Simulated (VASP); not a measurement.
## Mo(100), as cut: electronic structure

Aim: model Mo(100) by a slab and find how far its highest filled level lies below the vacuum.

Calculated with VASP 6.6.1; LDA; plane waves and PAW (Mo).

### 1. The starting structure

The cell holds 7 atoms: 7 Mo. Its edges and angles: a = 3.150 Å, b = 3.150 Å, c = 27.450 Å, α = 90.0°, β = 90.0°, γ = 90.0°. Vacuum lies along c.

Coordinates:

```cif
data_structure
_symmetry_space_group_name_H-M 'P 1'
_symmetry_Int_Tables_number 1
_cell_length_a 3.1500
_cell_length_b 3.1500
_cell_length_c 27.4500
_cell_angle_alpha 90.000
_cell_angle_beta 90.000
_cell_angle_gamma 90.000
_cell_volume 272.37
loop_
_atom_site_label
_atom_site_type_symbol
_atom_site_fract_x
_atom_site_fract_y
_atom_site_fract_z
_atom_site_occupancy
Mo1 Mo 0.00000 0.00000 0.32787 1
Mo2 Mo 0.50000 0.50000 0.38525 1
Mo3 Mo 0.00000 0.00000 0.44262 1
Mo4 Mo 0.50000 0.50000 0.50000 1
Mo5 Mo 0.00000 0.00000 0.55738 1
Mo6 Mo 0.50000 0.50000 0.61475 1
Mo7 Mo 0.00000 0.00000 0.67213 1
```

### 2. Potential and states of the slab

A static run writes the electrostatic potential without exchange and correlation (LVHAR), which is flat in the vacuum and gives the level to count from. The dipole correction cancels the field that unlike faces would set up across the vacuum.

The input, INCAR:

```
SYSTEM = Mo
PREC = Normal
ENCUT = 300
EDIFF = 1E-06
NELM = 120
ISMEAR = -1
SIGMA = 0.1
LREAL = .FALSE.
ALGO = Fast
GGA = CA
NBANDS = 39
LORBIT = 11
LWAVE = .FALSE.
LCHARG = .TRUE.
IDIPOL = 3
LDIPOL = .TRUE.
DIPOL = 0.5 0.5 0.5
LVHAR = .TRUE.
LVACPOTAV = .TRUE.
LELF = .TRUE.
NEDOS = 1500
```

The input, POSCAR:

```
Mo
1.0
    3.1500000000      0.0000000000      0.0000000000
    0.0000000000      3.1500000000      0.0000000000
    0.0000000000      0.0000000000     27.4500000000
Mo
7
Direct
    0.0000000000      0.0000000000      0.3278688525
    0.5000000000      0.5000000000      0.3852459016
    0.0000000000      0.0000000000      0.4426229508
    0.5000000000      0.5000000000      0.5000000000
    0.0000000000      0.0000000000      0.5573770492
    0.5000000000      0.5000000000      0.6147540984
    0.0000000000      0.0000000000      0.6721311475
```

The input, KPOINTS:

```
Automatic mesh
0
Gamma
13 13 1
0 0 0
```

The input, KPOINTS_OPT:

```
Line mode
14
Line-mode
Reciprocal
  0.50000000   0.50000000   0.00000000 M
  0.00000000   0.00000000   0.00000000 GAMMA

  0.00000000   0.00000000   0.00000000 GAMMA
  0.00000000   0.50000000   0.00000000 X

  0.00000000   0.50000000   0.00000000 X
  0.50000000   0.50000000   0.00000000 M
```

The projector-augmented-wave data sets are Mo (LDA family, release 64).

On the command line:

```console
> mpirun -np 2 vasp_std
```

Output:

```text
[banner, memory and clock lines left out]
running    2 mpi-ranks, on    1 nodes
 distrk:  each k-point on    2 cores,    1 groups
 distr:  one band on    1 cores,    2 groups

 POSCAR found type information on POSCAR Mo
 POSCAR found :  1 types and       7 ions
 LDA part: xc-table for (Slater(with rela. corr.)+CA(PZ))
 , standard interpolation
|                                                                             |
|           W    W    AA    RRRRR   N    N  II  N    N   GGGG   !!!           |
|           W    W   A  A   R    R  NN   N  II  NN   N  G    G  !!!           |
|           W    W  A    A  R    R  N N  N  II  N N  N  G       !!!           |
|           W WW W  AAAAAA  RRRRR   N  N N  II  N  N N  G  GGG   !            |
|           WW  WW  A    A  R   R   N   NN  II  N   NN  G    G                |
|           W    W  A    A  R    R  N    N  II  N    N   GGGG   !!!           |
|                                                                             |
|     The number of bands has been changed from the values supplied in        |
|     The orbitals not found in the WAVECAR file will be initialized with     |
|     random numbers, which is usually adequate. For correlated               |
|     calculations, however, you should redo the groundstate calculation.     |
|     I found NBANDS = 39. Now, NBANDS = 40.                                  |
|                                                                             |

 POSCAR, INCAR and KPOINTS ok, starting setup
 FFT: planning ... GRIDC
 FFT: planning ... GRID_SOFT
 FFT: planning ... GRID
 WAVECAR not read
 entering main loop
       N       E                     dE             d eps       ncg     rms          rms(c)
DAV:   1     0.117754927848E+03    0.11775E+03   -0.11827E+04  2248   0.542E+02
DAV:   2    -0.745658492999E+02   -0.19232E+03   -0.17198E+03  2968   0.151E+02
DAV:   3    -0.874034570478E+02   -0.12838E+02   -0.11821E+02  2848   0.367E+01
DAV:   4    -0.878212173657E+02   -0.41776E+00   -0.40874E+00  2864   0.704E+00
DAV:   5    -0.878331157303E+02   -0.11898E-01   -0.11877E-01  3024   0.107E+00    0.355E+01
RMM:   6    -0.101363927647E+03   -0.13531E+02   -0.27961E+01  2664   0.150E+01    0.271E+01
RMM:   7    -0.113675999345E+03   -0.12312E+02   -0.25428E+01  2892   0.127E+01    0.315E+01
RMM:   8    -0.885539938294E+02    0.25122E+02   -0.16337E+01  2398   0.112E+01    0.175E+01
RMM:   9    -0.808281746598E+02    0.77258E+01   -0.52456E+00  2253   0.727E+00    0.553E+00
RMM:  10    -0.805613023457E+02    0.26687E+00   -0.10502E+00  2517   0.289E+00    0.453E+00
RMM:  11    -0.806088655488E+02   -0.47563E-01   -0.16560E-01  2858   0.114E+00    0.467E+00
RMM:  12    -0.803686858559E+02    0.24018E+00   -0.32742E-01  2557   0.175E+00    0.275E+00
RMM:  13    -0.803176779511E+02    0.51008E-01   -0.19877E-01  2535   0.132E+00    0.185E+00
RMM:  14    -0.803037316711E+02    0.13946E-01   -0.21165E-02  2700   0.530E-01    0.145E+00
RMM:  15    -0.802928411748E+02    0.10890E-01   -0.25911E-02  2594   0.489E-01    0.974E-01
RMM:  16    -0.802884227387E+02    0.44184E-02   -0.18196E-02  2421   0.477E-01    0.357E-01
RMM:  17    -0.802902231739E+02   -0.18004E-02   -0.75198E-03  2579   0.223E-01    0.429E-01
RMM:  18    -0.802877572419E+02    0.24659E-02   -0.24350E-03  2450   0.186E-01    0.160E-01
RMM:  19    -0.802875522489E+02    0.20499E-03   -0.19000E-03  2512   0.133E-01    0.510E-02
RMM:  20    -0.802877205552E+02   -0.16831E-03   -0.25180E-04  2764   0.594E-02    0.198E-02
RMM:  21    -0.802879971517E+02   -0.27660E-03   -0.14198E-04  2823   0.260E-02    0.227E-02
RMM:  22    -0.802881345710E+02   -0.13742E-03   -0.12392E-04  2704   0.322E-02    0.448E-02
RMM:  23    -0.802881354010E+02   -0.83004E-06   -0.49187E-05  2542   0.257E-02    0.131E-02
RMM:  24    -0.802881477574E+02   -0.12356E-04   -0.14777E-05  2658   0.102E-02    0.449E-03
RMM:  25    -0.802881539873E+02   -0.62299E-05   -0.37029E-06  2319   0.488E-03    0.281E-03
RMM:  26    -0.802881627675E+02   -0.87802E-05   -0.12836E-06  1812   0.269E-03    0.221E-03
RMM:  27    -0.802881642612E+02   -0.14937E-05   -0.60379E-07  1671   0.185E-03    0.173E-03
RMM:  28    -0.802881682228E+02   -0.39616E-05   -0.26976E-07  1428   0.129E-03    0.110E-03
RMM:  29    -0.802881689400E+02   -0.71720E-06   -0.51051E-08   790   0.688E-04
|                                                                             |
|           W    W    AA    RRRRR   N    N  II  N    N   GGGG   !!!           |
|           W    W   A  A   R    R  NN   N  II  NN   N  G    G  !!!           |
|           W    W  A    A  R    R  N N  N  II  N N  N  G       !!!           |
|           W WW W  AAAAAA  RRRRR   N  N N  II  N  N N  G  GGG   !            |
|           WW  WW  A    A  R   R   N   NN  II  N   NN  G    G                |
|           W    W  A    A  R    R  N    N  II  N    N   GGGG   !!!           |
|                                                                             |
|     Did not find any points to average over, which means that no vacuum     |
|     field-free region was found. Please increase the size of  your cell     |
|     in the dimension of the dipole correction to obtain accurate            |
|     workfunction values.                                                    |
|                                                                             |

   1 F= -.80288169E+02 E0= -.80167295E+02  d E =-.241748E+00
 Start KPOINTS_OPT (optional k-point list driver)
k-point batch [1-28\42]
       N       E                     dE             ncg
DAV:   1     0.248135848557E+04   -0.13719E+05     2256
DAV:   2    -0.243171824686E+04   -0.49131E+04     2896
DAV:   3    -0.280666726045E+04   -0.37495E+03     3120
DAV:   4    -0.282042829402E+04   -0.13761E+02     2776
DAV:   5    -0.282085158481E+04   -0.42329E+00     3128
DAV:   6    -0.282086149543E+04   -0.99106E-02     3096
DAV:   7    -0.282086165984E+04   -0.16440E-03     3064
DAV:   8    -0.282086166352E+04   -0.36789E-05     2480
DAV:   9    -0.282086166375E+04   -0.23268E-06     1888
k-point batch [29-42\42]
       N       E                     dE             ncg
DAV:   1     0.737300553866E+04   -0.15383E+05     1120
DAV:   2     0.490883869597E+04   -0.24642E+04     1616
DAV:   3     0.473279424649E+04   -0.17604E+03     1360
DAV:   4     0.472785787375E+04   -0.49364E+01     1528
DAV:   5     0.472776420580E+04   -0.93668E-01     1392
DAV:   6     0.472776076731E+04   -0.34385E-02     1544
DAV:   7     0.472776070936E+04   -0.57948E-04     1400
DAV:   8     0.472776070692E+04   -0.24439E-05     1176
DAV:   9     0.472776070677E+04   -0.14617E-06      960
```

Wall time 1.9 min (2 MPI ranks of AMD EPYC 7R43, shared host); peak memory 0.36 GiB.

Lines that name or quote the potential files are left out of all logs, and their timing lines are given in words.

From OUTCAR (step 2):

```text
ion  position               nearest neighbor table
   1  0.000  0.000  0.328-   2 2.73   2 2.73   2 2.73   2 2.73   3 3.15
   2  0.500  0.500  0.385-   1 2.73   1 2.73   1 2.73   1 2.73   3 2.73   3 2.73   3 2.73   3 2.73
                             4 3.15
   3  0.000  0.000  0.443-   2 2.73   4 2.73   2 2.73   4 2.73   2 2.73   4 2.73   2 2.73   4 2.73
                             1 3.15   5 3.15
   4  0.500  0.500  0.500-   3 2.73   5 2.73   3 2.73   5 2.73   3 2.73   5 2.73   3 2.73   5 2.73
                             2 3.15   6 3.15
   5  0.000  0.000  0.557-   4 2.73   6 2.73   4 2.73   6 2.73   4 2.73   6 2.73   4 2.73   6 2.73
                             7 3.15   3 3.15
   6  0.500  0.500  0.615-   7 2.73   7 2.73   7 2.73   7 2.73   5 2.73   5 2.73   5 2.73   5 2.73
                             4 3.15
   7  0.000  0.000  0.672-   6 2.73   6 2.73   6 2.73   6 2.73   5 3.15

  LATTYP: Found a simple tetragonal cell.
 ALAT       =     3.1500000000
 C/A-ratio  =     8.7142857143

 Subroutine GETGRP returns: Found 16 space group operations
 (whereof 16 operations were pure point group operations)

The static configuration has the point symmetry D_4h.

 Found     28 irreducible k-points:

   k-points           NKPTS =     28   k-points in BZ     NKDIM =     28   number of bands    NBANDS=     40

   dimension x,y,z NGX =    14 NGY =   14 NGZ =  120
   dimension x,y,z NGXF=    28 NGYF=   28 NGZF=  240

   ENCUT  =  300.0 eV  22.05 Ry    4.70 a.u.   4.45  4.45 38.77*2*pi/ulx,y,z

   NELECT =      42.0000    total number of electrons

 k-points in reciprocal lattice and weights: Automatic mesh
   0.00000000  0.00000000  0.00000000       0.006
   0.07692308  0.00000000  0.00000000       0.024
   0.15384615  0.00000000  0.00000000       0.024
   0.23076923  0.00000000  0.00000000       0.024
   0.30769231  0.00000000  0.00000000       0.024
   0.38461538  0.00000000  0.00000000       0.024
   0.46153846  0.00000000  0.00000000       0.024
   0.07692308  0.07692308  0.00000000       0.024
   0.15384615  0.07692308  0.00000000       0.047
[...]
0.46153846  0.38461538  0.00000000       0.047
   0.46153846  0.46153846  0.00000000       0.024

 dipolmoment           0.000000      0.000000     -0.000000 electrons x Angstroem

 average (electrostatic) potential at core
       1 -43.2660       2 -43.4394       3 -43.5702       4 -43.4215       5 -43.5702
       6 -43.4394       7 -43.2660

 E-fermi :   0.1936

 k-point     1 :       0.0000    0.0000    0.0000
  band No.  band energies     occupation
    ...
     20      -0.3871      1.99401
     21       0.0692      1.55276
     22       0.0692      1.55276
     23       0.1036      1.42201
     24       0.1069      1.40848
     25       0.4856      0.10240
     26       0.5463      0.05712
     27       1.0763      0.00029
     28       1.0763      0.00029
     29       1.4312      0.00001
    ...

 k-point     2 :       0.0769    0.0000    0.0000
  band No.  band energies     occupation
    ...
     19      -0.4616      1.99715
     20      -0.1859      1.95602
     21      -0.1359      1.92853
     22      -0.0949      1.89428
     23       0.1099      1.39579
     24       0.4763      0.11178
     25       0.6255      0.02630
     26       0.6985      0.01276
     27       0.8154      0.00398
     28       1.1214      0.00019
    ...

 k-point     3 :       0.1538    0.0000    0.0000
  band No.  band energies     occupation
    ...
     18      -0.5171      1.99836
     19      -0.4562      1.99699
     20      -0.2533      1.97736
     21      -0.1603      1.94360
     22       0.1920      1.00828
     23       0.3148      0.45892
     24       0.6744      0.01621
     25       0.8430      0.00302
     26       0.8640      0.00245
     27       0.8917      0.00186
    ...

  Total      -15.8134029    -15.8134029    -12.7622313      0.0000000      0.0000000      0.0000000
  in kB      -93.0191705    -93.0191705    -75.0712655      0.0000000      0.0000000      0.0000000
  external PRESSURE =     -87.0365355 kB  Pullay stress =       0.0000000 kB

  energy-cutoff  :      300.00
  volume of cell :      272.37
      direct lattice vectors                 reciprocal lattice vectors
     3.150000000  0.000000000  0.000000000     0.317460317  0.000000000  0.000000000
     0.000000000  3.150000000  0.000000000     0.000000000  0.317460317  0.000000000
     0.000000000  0.000000000 27.450000000     0.000000000  0.000000000  0.036429872

 POSITION                                       TOTAL-FORCE (eV/Angst)
 -----------------------------------------------------------------------------------
      0.00000      0.00000      9.00000         0.000000      0.000000      2.213353
      1.57500      1.57500     10.57500         0.000000     -0.000000     -1.254106
      0.00000      0.00000     12.15000         0.000000      0.000000     -0.194944
      1.57500      1.57500     13.72500         0.000000      0.000000      0.000000
      0.00000      0.00000     15.30000         0.000000      0.000000      0.194944
      1.57500      1.57500     16.87500        -0.000000     -0.000000      1.254106
      0.00000      0.00000     18.45000        -0.000000     -0.000000     -2.213353
 -----------------------------------------------------------------------------------
    total drift:                                0.000000      0.000000     -0.000000

  FREE ENERGIE OF THE ION-ELECTRON SYSTEM (eV)
  ---------------------------------------------------
  free  energy   TOTEN  =       -80.2881689400 eV

  energy  without entropy=      -80.0464205348  energy(sigma->0) =      -80.16729474

 vacuum level on the upper side and lower side of the slab         4.484         4.484

 total charge
# of ion       s       p       d       tot
------------------------------------------
    1        0.460   0.279   4.255   4.994
    2        0.523   0.532   4.326   5.380
    3        0.521   0.556   4.324   5.401
    4        0.520   0.557   4.348   5.426
    5        0.521   0.556   4.324   5.401
    6        0.523   0.532   4.326   5.380
    7        0.460   0.279   4.255   4.994
--------------------------------------------------
tot          3.528   3.291  30.158  36.977

[... 3 further parts left out ...]
```

The data set Mo keeps the semicore shell frozen, which is cheaper and a little less accurate.

This step gave:

| Quantity | Value |
| --- | --- |
| electronic cycles | 29 |
| electrons | 42 |
| free energy (TOTEN) | -80.2882 eV |
| energy at zero smearing | -80.1673 eV |
| Fermi energy | 0.1936 eV |
| metallic | yes |
| DOS at the Fermi level | 7.506 states/eV/cell |
| dipole moment | 0, 0, 0 e·Å |
| vacuum levels | 4.484, 4.484 eV |
| work functions of the upper and lower face | 4.290, 4.290 eV |

Electronic bands along the path, in eV, zero at the Fermi level; # counts the bands kept:

```csv
point,#18,#19,#20,#21,#22,#23,#24,#25
M,0.17,0.17,1.49,1.49,1.83,1.84,2.15,2.17
0.54 of the way,-1.70,-1.14,-0.35,-0.34,-0.14,-0.02,0.77,0.98
Γ,-0.76,-0.76,-0.58,-0.12,-0.12,-0.09,-0.09,0.29
0.54 of the way,-0.94,-0.81,-0.75,-0.56,0.45,0.46,0.59,0.60
X,-0.70,-0.43,-0.20,-0.17,0.17,0.54,0.61,1.05
0.54 of the way,-1.17,-0.79,-0.21,-0.11,0.70,0.87,1.27,1.28
M,0.17,0.17,1.49,1.49,1.83,1.84,2.15,2.17
```

The density of states has structure finer than the step of the table below, so its rows give means over 1 eV, whole bins alone (the curve runs from -7.78 to 8.00 eV). Peaks (eV: height): total -3.0: 11.4, -0.5: 8.77, 1.4: 13.2; Mo s -4.4: 1.55, -1.6: 0.369; Mo p -2.9: 0.709, -1.6: 1.18, 3.2: 0.481, 5.4: 0.264; Mo d -2.9: 9.29, -0.5: 6.74, 1.5: 11.1, 2.3: 10.9.

Density of states against energy, zero at the Fermi level; means over each step; values in states/eV/cell:

```csv
energy (eV),total,Mo s,Mo p,Mo d
-7,0.0892,0.0665,0.00274,3.0e-4
-6,0.486,0.327,0.0350,0.0186
-5,3.38,0.935,0.193,1.78
-4,7.59,1.14,0.495,4.98
-3,10.2,0.492,0.642,8.02
-2,9.19,0.285,0.852,7.14
-1,7.22,0.200,0.779,5.31
0,7.22,0.144,0.546,5.39
1,10.2,0.151,0.512,8.32
2,11.4,0.126,0.383,10.1
3,6.91,0.165,0.404,5.76
4,3.53,0.118,0.298,2.65
5,1.46,0.0832,0.202,0.766
6,0.865,0.0471,0.169,0.407
7,0.236,0.0154,0.0541,0.0917
```

The planar average of the electrostatic potential oscillates, so the rows of the table below give means over windows of 1.6 Å about each position, cut where the curve ends. Its maxima inside the range that stand out by 2 % of the span (Å: eV): 9.8: -5.74, 11.3: -6.29, 12.9: -6.20, 14.5: -6.20, 16.1: -6.29, 17.6: -5.74. Its minima: 9.0: -6.75, 10.6: -7.32, 12.1: -7.43, 13.7: -7.31, 15.3: -7.43, 16.8: -7.32, 18.4: -6.75.

Zero at the Fermi level. Planar average of the electrostatic potential against height; means over each step:

```csv
height (Å),planar average of the electrostatic potential (eV)
0.80,4.29
2.40,4.29
4.00,4.29
5.60,4.26
7.20,3.16
8.80,-4.83
10.40,-6.53
12.00,-6.78
13.60,-6.67
15.20,-6.77
16.80,-6.61
18.40,-5.58
20.00,2.37
21.60,4.24
23.20,4.29
24.80,4.29
26.40,4.29
```

Density of states in the PAW spheres, an atom over height of the layer and energy from the Fermi level.

Ten even steps from '0' (0.00 states/eV) to '9' (2.05 states/eV), each cell a mean:
```
5232325
8222228
9223229
7323237
4334334
5566655
5555555
5654565
5766675
4876784
4654564
2565652
1465641
0345430
0122210
0000000
0000000
0000000
0000000
0000000
0000000
0000000
```
Columns: height of the layer (Å) from 9 to 18.4; rows upwards: energy from the Fermi level (eV) from -7.9 to 0.5.

Force by atom:

```csv
atom,x (eV/Å),y (eV/Å),z (eV/Å),size
Mo1,0.00,0.00,2.21,2.21
Mo2,0.00,0.00,-1.25,1.25
Mo3,0.00,0.00,-0.19,0.19
Mo4,0.00,0.00,0.00,0.00
Mo5,0.00,0.00,0.19,0.19
Mo6,0.00,0.00,1.25,1.25
Mo7,0.00,0.00,-2.21,2.21
```

[end of part 1 of 2]

[Lines on the potential files, build, host, timing and source positions are cut from VASP's logs without a mark.]

[Logs are printed without paths, hosts, clocks, repeated set-up lines and the standing remarks that a program may print on its own settings, such as how far it seeks lower states.]

[Hosts, paths, dates, database ids (printed as entryN), source tags and the programs' standing remarks are cut or masked in the printed files.]

[Runs that stopped without an error message from VASP are left out.]

[In band tables of VASP the shares of atoms and orbitals are scaled to a sum of 1 inside the atoms' spheres.]
